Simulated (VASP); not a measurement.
Level of theory: PBEsol GGA, VASP's PBE PAW potentials (set 64) (plane waves; VASP).

Gaps are without spin-orbit coupling.

**Question.** Order these relaxed crystals by band gap, smallest first: Al2O3, R-3c (167); SiS2, I-42d (122); MgZnS2, P-4m2 (115); AlN, F-43m (216).

**Answer.** MgZnS2, P-4m2 (115) (2.55 eV), SiS2, I-42d (122) (2.95 eV), AlN, F-43m (216) (3.18 eV), Al2O3, R-3c (167) (6.04 eV)
